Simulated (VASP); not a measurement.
Method: LDA (Ceperley-Alder, Perdew-Zunger), VASP's LDA PAW potentials (set 64) (plane waves; VASP 6.6.1).

VASP input:

### INCAR
```
NSW = 1
SIGMA = 0.01   # width (eV)
LCHARG = .FALSE.
ISMEAR = 0   # Gaussian
LMAXMIX = 4   # l cut-off of mixed one-centre charges
ENCUT = 400
LEPSILON = .TRUE.
PREC = Accurate
EDIFF = 1E-8   # SCF stop (eV)
LWAVE = .FALSE.
LASPH = .TRUE.
SYSTEM = MgSe
LREAL = .FALSE.   # projection in real space or not
NELM = 100   # most electronic steps
IBRION = 8
ALGO = Normal   # blocked Davidson
```

POSCAR:
```
MgSe
1
    0.0000000000     2.9329120595     2.9329120595
    2.9329120595     0.0000000000     2.9329120595
    2.9329120595     2.9329120595     0.0000000000
Mg Se
1 1
Direct
  0.0000000000   0.0000000000   0.0000000000
  0.2500000000   0.2500000000   0.2500000000
```

### KPOINTS
```
Regular mesh
0
G
 8 8 8
0 0 0
```

POTCAR, in this order: Mg Se (LDA.64 set). Program: vasp_std.

The run wrote:

OUTCAR:
```
 ion  position               nearest neighbor table
   1  0.000  0.000  0.000-   2 2.54   2 2.54   2 2.54   2 2.54
   2  0.250  0.250  0.250-   1 2.54   1 2.54   1 2.54   1 2.54
  LATTYP: Found a face centered cubic cell.
 ALAT       =     5.8658241190
 Subroutine PRICEL returns:
 Original cell was already a primitive cell.
 Subroutine GETGRP returns: Found 24 space group operations
The static configuration has the point symmetry T_d .
The dynamic configuration has the point symmetry T_d .
 Subroutine INISYM returns: Found 24 space group operations
 Subroutine IBZKPT returns following result:
 Found     29 irreducible k-points:

 Following reciprocal coordinates:
            Coordinates               Weight
  0.000000  0.000000  0.000000      1.000000
  0.125000  0.000000  0.000000      8.000000
  0.250000  0.000000  0.000000      8.000000
  0.375000  0.000000  0.000000      8.000000
  0.500000  0.000000  0.000000      4.000000
  0.125000  0.125000  0.000000      6.000000
  0.250000  0.125000  0.000000     24.000000
  0.375000  0.125000  0.000000     24.000000
  0.500000  0.125000  0.000000     24.000000
 -0.375000  0.125000  0.000000     24.000000
 -0.250000  0.125000  0.000000     24.000000
 -0.125000  0.125000  0.000000     12.000000
  0.250000  0.250000  0.000000      6.000000
  0.375000  0.250000  0.000000     24.000000
  0.500000  0.250000  0.000000     24.000000
 -0.375000  0.250000  0.000000     24.000000
 -0.250000  0.250000  0.000000     12.000000
  0.375000  0.375000  0.000000      6.000000
  0.500000  0.375000  0.000000     24.000000
 -0.375000  0.375000  0.000000     12.000000
  0.500000  0.500000  0.000000      3.000000
  0.375000  0.250000  0.125000     24.000000
  0.500000  0.250000  0.125000     48.000000
 -0.375000  0.250000  0.125000     24.000000
  0.500000  0.375000  0.125000     24.000000
 -0.375000  0.375000  0.125000     48.000000
 -0.250000  0.375000  0.125000     24.000000
 -0.375000  0.500000  0.125000     12.000000
 -0.250000  0.500000  0.250000      6.000000
 Subroutine IBZKPT_HF returns following result:
   k-points           NKPTS =     29   k-points in BZ     NKDIM =     29   number of bands    NBANDS=      8
   number of dos      NEDOS =    301   number of ions     NIONS =      2
   total plane-waves  NPLWV =  21952
   dimension x,y,z NGX =    28 NGY =   28 NGZ =   28
   dimension x,y,z NGXF=    56 NGYF=   56 NGZF=   56
   ions per type =               1   1
   PREC   = accura    normal or accurate (medium, high low for compatibility)
   ISTART =      0    job   : 0-new  1-cont  2-samecut
   ICHARG =      2    charge: 1-file 2-atom 10-const
   ISPIN  =      1    spin polarized calculation?
   LNONCOLLINEAR =      F non collinear calculations
   LSORBIT =      F    spin-orbit coupling
   INIWAV =      1    electr: 0-lowe 1-rand  2-diag
   ENCUT  =  400.0 eV  29.40 Ry    5.42 a.u.   6.76  6.76  6.76*2*pi/ulx,y,z
   NELM   =    100;   NELMIN=  2; NELMDL= -5     # of ELM steps
   EDIFF  = 0.1E-07   stopping-criterion for ELM
   LREAL  =      F    real-space projection
   NLSPLINE    = F    spline interpolate recip. space projectors
   LMAXMIX     =    4 max onsite mixed and CHGCAR
   VOSKOWN=      0    Vosko Wilk Nusair interpolation
   EDIFFG = 0.1E-06   stopping-criterion for IOM
   NSW    =      1    number of steps for IOM
   NBLOCK =      1;   KBLOCK =      1    inner block; outer block
   IBRION =      8    ionic relax: 0-MD 1-quasi-New 2-CG
   NFREE  =      0    steps in history (QN), initial steepest desc. (CG)
   ISIF   =      2    stress and relaxation
   ISYM   =      2    0-nonsym 1-usesym 2-fastsym
   TEIN   =    0.0    initial temperature
   TEBEG  =    0.0;   TEEND  =   0.0 temperature during run
...
```

File OSZICAR:
```
...
       N       E                     dE             d eps       ncg     rms          rms(c)
RMM:   1    -0.689585777539E+00   -0.68959E+00   -0.24006E+00   997   0.360E+00
RMM:   2    -0.699391519742E+00   -0.98057E-02   -0.69795E-03   789   0.506E-01
RMM:   3    -0.699436897840E+00   -0.45378E-04   -0.79291E-05   803   0.443E-02
RMM:   4    -0.699437833719E+00   -0.93588E-06   -0.11139E-06   834   0.500E-03
RMM:   5    -0.699437838416E+00   -0.46974E-08   -0.31527E-08   777   0.614E-04
 Linear response to external field (no local field effect), progress :
  Direction:   2
       N       E                     dE             d eps       ncg     rms          rms(c)
RMM:   1    -0.707170750401E+00   -0.70717E+00   -0.24686E+00   991   0.361E+00
RMM:   2    -0.717372745046E+00   -0.10202E-01   -0.80146E-03   799   0.529E-01
RMM:   3    -0.717425419955E+00   -0.52675E-04   -0.88283E-05   803   0.459E-02
RMM:   4    -0.717426471665E+00   -0.10517E-05   -0.13157E-06   829   0.519E-03
RMM:   5    -0.717426478741E+00   -0.70757E-08   -0.37506E-08   770   0.653E-04
 Linear response to external field (no local field effect), progress :
  Direction:   3
       N       E                     dE             d eps       ncg     rms          rms(c)
RMM:   1    -0.390434815354E+00   -0.39043E+00   -0.11121E+00   969   0.281E+00
RMM:   2    -0.396346906411E+00   -0.59121E-02   -0.50764E-03   762   0.444E-01
RMM:   3    -0.396360477731E+00   -0.13571E-04   -0.62078E-05   765   0.401E-02
RMM:   4    -0.396360574494E+00   -0.96763E-07   -0.72857E-07   795   0.424E-03
RMM:   5    -0.396360574286E+00    0.20816E-09   -0.23554E-08   735   0.495E-04
 Linear response to external field, progress :
  Direction:   1
       N       E                     dE             d eps       ncg     rms          rms(c)
RMM:   1    -0.595966056139E+00   -0.59597E+00   -0.19961E+00  3229   0.334E+00
RMM:   2    -0.604370106754E+00   -0.84041E-02   -0.66399E-03  2571   0.492E-01    0.130E+00
RMM:   3    -0.554088430150E+00    0.50282E-01   -0.54831E-02  2428   0.119E+00    0.663E-01
RMM:   4    -0.567642103540E+00   -0.13554E-01   -0.48500E-02  2499   0.111E+00    0.156E-01
RMM:   5    -0.579005159962E+00   -0.11363E-01   -0.12617E-03  2587   0.244E-01    0.204E-02
RMM:   6    -0.579001181823E+00    0.39781E-05   -0.42265E-05  2692   0.380E-02    0.993E-03
RMM:   7    -0.579308187233E+00   -0.30701E-03   -0.21533E-06  2672   0.957E-03    0.178E-03
RMM:   8    -0.579366159990E+00   -0.57973E-04   -0.20529E-07  2733   0.272E-03    0.989E-04
RMM:   9    -0.579358895653E+00    0.72643E-05   -0.30980E-08  2710   0.670E-04    0.110E-04
RMM:  10    -0.579359798729E+00   -0.90308E-06   -0.34938E-08  2129   0.819E-05    0.559E-05
RMM:  11    -0.579359839507E+00   -0.40778E-07   -0.23509E-10  1671   0.523E-05    0.161E-06
 Linear response to external field, progress :
  Direction:   2
       N       E                     dE             d eps       ncg     rms          rms(c)
RMM:   1    -0.596009300302E+00   -0.59601E+00   -0.19965E+00  3228   0.334E+00
RMM:   2    -0.604367645426E+00   -0.83583E-02   -0.66773E-03  2570   0.492E-01    0.130E+00
RMM:   3    -0.554085415625E+00    0.50282E-01   -0.54908E-02  2431   0.119E+00    0.663E-01
RMM:   4    -0.567642715454E+00   -0.13557E-01   -0.48541E-02  2496   0.111E+00    0.156E-01
RMM:   5    -0.579013426703E+00   -0.11371E-01   -0.12616E-03  2583   0.244E-01    0.204E-02
RMM:   6    -0.579008344762E+00    0.50819E-05   -0.42217E-05  2680   0.380E-02    0.992E-03
RMM:   7    -0.579315615442E+00   -0.30727E-03   -0.21528E-06  2666   0.957E-03    0.178E-03
RMM:   8    -0.579373243133E+00   -0.57628E-04   -0.20252E-07  2712   0.273E-03    0.990E-04
RMM:   9    -0.579366040920E+00    0.72022E-05   -0.67073E-09  2705   0.671E-04    0.109E-04
RMM:  10    -0.579366951312E+00   -0.91039E-06    0.57570E-08  2128   0.824E-05    0.554E-05
RMM:  11    -0.579366973702E+00   -0.22390E-07   -0.30751E-10  1673   0.519E-05    0.183E-06
 Linear response to external field, progress :
  Direction:   3
       N       E                     dE             d eps       ncg     rms          rms(c)
RMM:   1    -0.595766475926E+00   -0.59577E+00   -0.19941E+00  3227   0.334E+00
RMM:   2    -0.604368702648E+00   -0.86022E-02   -0.66772E-03  2571   0.492E-01    0.130E+00
RMM:   3    -0.554085582803E+00    0.50283E-01   -0.54904E-02  2431   0.119E+00    0.663E-01
RMM:   4    -0.567639726012E+00   -0.13554E-01   -0.48544E-02  2496   0.111E+00    0.156E-01
RMM:   5    -0.579002089434E+00   -0.11362E-01   -0.12618E-03  2581   0.244E-01    0.204E-02
RMM:   6    -0.578998164679E+00    0.39248E-05   -0.42303E-05  2681   0.380E-02    0.993E-03
RMM:   7    -0.579305482624E+00   -0.30732E-03   -0.21564E-06  2666   0.958E-03    0.178E-03
RMM:   8    -0.579363245648E+00   -0.57763E-04   -0.20882E-07  2723   0.273E-03    0.990E-04
RMM:   9    -0.579356019401E+00    0.72262E-05   -0.26815E-08  2699   0.671E-04    0.109E-04
RMM:  10    -0.579356929372E+00   -0.90997E-06   -0.21987E-08  2118   0.824E-05    0.554E-05
RMM:  11    -0.579356952817E+00   -0.23445E-07   -0.34297E-10  1665   0.519E-05    0.180E-06
 Linear response DOF=           2
 Linear response progress:
  Degree of freedom:   1/  2
       N       E                     dE             d eps       ncg     rms          rms(c)
RMM:   1    -0.247083796509E-02   -0.24708E-02   -0.28877E-03  2819   0.485E-01
RMM:   2    -0.210644355119E-02    0.36439E-03   -0.25497E-04  2411   0.117E-01    0.348E-02
RMM:   3    -0.206582203224E-02    0.40622E-04   -0.18203E-05  2552   0.247E-02    0.211E-02
RMM:   4    -0.203747446388E-02    0.28348E-04   -0.12250E-05  2392   0.229E-02    0.333E-03
RMM:   5    -0.203093293379E-02    0.65415E-05   -0.10008E-06  2554   0.575E-03    0.516E-04
RMM:   6    -0.202999195656E-02    0.94098E-06   -0.15745E-08  2592   0.896E-04    0.314E-04
RMM:   7    -0.202952526039E-02    0.46670E-06    0.70513E-08  2544   0.475E-04    0.497E-05
RMM:   8    -0.202952138652E-02    0.38739E-08   -0.53216E-09  2703   0.939E-05    0.195E-05
 Linear response progress:
  Degree of freedom:   2/  2
       N       E                     dE             d eps       ncg     rms          rms(c)
RMM:   1    -0.855515623162E-01   -0.85552E-01    0.10221E-01  3205   0.205E+00
RMM:   2    -0.857538610100E-01   -0.20230E-03   -0.11862E-03  2429   0.291E-01    0.805E-02
RMM:   3    -0.861160993988E-01   -0.36224E-03   -0.11760E-04  2309   0.654E-02    0.431E-02
RMM:   4    -0.866658833570E-01   -0.54978E-03   -0.11103E-04  2417   0.571E-02    0.100E-02
RMM:   5    -0.866881280160E-01   -0.22245E-04   -0.37114E-06  2557   0.134E-02    0.491E-03
RMM:   6    -0.866846354361E-01    0.34926E-05   -0.86412E-08  2750   0.155E-03    0.400E-03
RMM:   7    -0.866783743424E-01    0.62611E-05   -0.47185E-08  2551   0.111E-03    0.787E-04
RMM:   8    -0.866755041856E-01    0.28702E-05   -0.33045E-09  2579   0.314E-04    0.178E-04
RMM:   9    -0.866750557258E-01    0.44846E-06   -0.30056E-10  2608   0.119E-04    0.217E-05
RMM:  10    -0.866750579288E-01   -0.22030E-08   -0.13319E-09  2831   0.241E-05    0.600E-06
 Linear response finished
```

OUTCAR:
```
------------------------ aborting loop because EDIFF is reached ----------------------------------------

 HEAD OF MICROSCOPIC STATIC DIELECTRIC TENSOR (INDEPENDENT PARTICLE, excluding Hartree and local field effects)
 ------------------------------------------------------
           5.335104     0.000000     0.000000
           0.000000     5.335104    -0.000000
           0.000000     0.000000     5.335104
 ------------------------------------------------------

 MACROSCOPIC STATIC DIELECTRIC TENSOR (including local field effects in DFT)
 ------------------------------------------------------
           4.789895     0.000000    -0.000000
          -0.000000     4.789895     0.000000
           0.000000    -0.000000     4.789895
 ------------------------------------------------------

 PIEZOELECTRIC TENSOR (including local field effects)  for field in x, y, z        (e  Angst)
          XX          YY          ZZ          XY          YZ          ZX
  --------------------------------------------------------------------------------
  x    -0.00000    -0.00000    -0.00000     0.00000    -1.30091     0.00000
  y     0.00000     0.00000    -0.00000     0.00000     0.00000    -1.30091
  z    -0.00000    -0.00000     0.00000    -1.30091     0.00000     0.00000

 PIEZOELECTRIC TENSOR (including local field effects)  for field in x, y, z        (C/m^2)
          XX          YY          ZZ          XY          YZ          ZX
  --------------------------------------------------------------------------------
  x    -0.00000    -0.00000    -0.00000     0.00000    -0.41308     0.00000
  y     0.00000     0.00000    -0.00000     0.00000     0.00000    -0.41308
  z    -0.00000    -0.00000     0.00000    -0.41308     0.00000     0.00000

 BORN EFFECTIVE CHARGES (including local field effects) (in |e|, cummulative output)
 ---------------------------------------------------------------------------------
 ion    1
    1     1.87247     0.00000     0.00000
    2     0.00000     1.87247     0.00000
    3    -0.00000    -0.00000     1.87247
 ion    2
    1    -1.87247    -0.00000    -0.00000
    2    -0.00000    -1.87247    -0.00000
    3     0.00000     0.00000    -1.87247

   1 f  =    8.424916 THz    52.935310 2PiTHz  281.024955 cm-1    34.842638 meV
             X         Y         Z           dx          dy          dz
      0.000000  0.000000  0.000000    -0.000000    0.874638    0.000000
      1.466456  1.466456  1.466456     0.000000   -0.484777    0.000000

   2 f  =    8.424916 THz    52.935310 2PiTHz  281.024955 cm-1    34.842638 meV
             X         Y         Z           dx          dy          dz
      0.000000  0.000000  0.000000     0.000000    0.000000   -0.874638
      1.466456  1.466456  1.466456     0.000000    0.000000    0.484777

   3 f  =    8.424916 THz    52.935310 2PiTHz  281.024955 cm-1    34.842638 meV
             X         Y         Z           dx          dy          dz
      0.000000  0.000000  0.000000     0.874638    0.000000    0.000000
      1.466456  1.466456  1.466456    -0.484777    0.000000    0.000000

   4 f/i=    0.003537 THz     0.022226 2PiTHz    0.117995 cm-1     0.014629 meV
             X         Y         Z           dx          dy          dz
      0.000000  0.000000  0.000000     0.258143   -0.393626    0.115886
      1.466456  1.466456  1.466456     0.465743   -0.710182    0.209082

   5 f/i=    0.003537 THz     0.022226 2PiTHz    0.117995 cm-1     0.014629 meV
             X         Y         Z           dx          dy          dz
      0.000000  0.000000  0.000000    -0.182452    0.012522    0.448958
      1.466456  1.466456  1.466456    -0.329181    0.022592    0.810012

   6 f/i=    0.003537 THz     0.022226 2PiTHz    0.117995 cm-1     0.014629 meV
             X         Y         Z           dx          dy          dz
      0.000000  0.000000  0.000000    -0.367535   -0.282685   -0.141478
      1.466456  1.466456  1.466456    -0.663109   -0.510021   -0.255256

 MACROSCOPIC STATIC DIELECTRIC TENSOR IONIC CONTRIBUTION
 ------------------------------------------------------
           2.330861     0.000000     0.000000
           0.000000     2.330861     0.000000
           0.000000     0.000000     2.330861
 ------------------------------------------------------

 ELASTIC MODULI CONTR FROM IONIC RELAXATION (kBar)
 Direction    XX          YY          ZZ          XY          YZ          ZX
 --------------------------------------------------------------------------------
 XX          -0.0000      0.0000      0.0000     -0.0000      0.0000     -0.0000
 YY           0.0000     -0.0000     -0.0000     -0.0000     -0.0000     -0.0000
 ZZ           0.0000     -0.0000     -0.0000      0.0000     -0.0000     -0.0000
 XY          -0.0000     -0.0000      0.0000   -232.1667      0.0000      0.0000
 YZ           0.0000     -0.0000     -0.0000      0.0000   -232.1667      0.0000
 ZX          -0.0000     -0.0000     -0.0000      0.0000      0.0000   -232.1667
 --------------------------------------------------------------------------------

 PIEZOELECTRIC TENSOR IONIC CONTR  for field in x, y, z        (C/m^2)
          XX          YY          ZZ          XY          YZ          ZX
  --------------------------------------------------------------------------------
  x    -0.00000     0.00000     0.00000     0.00000     0.69220     0.00000
  y     0.00000     0.00000     0.00000     0.00000     0.00000     0.69220
  z     0.00000     0.00000    -0.00000     0.69220    -0.00000    -0.00000
```
(Selected blocks of OUTCAR.)

The dielectric response may not be converged in the k-mesh; for small gaps it tends to come out too large.

The structure comes from a computed database's MgSe entry (F-43m); how it stands against other phases isn't given here. It was relaxed first.
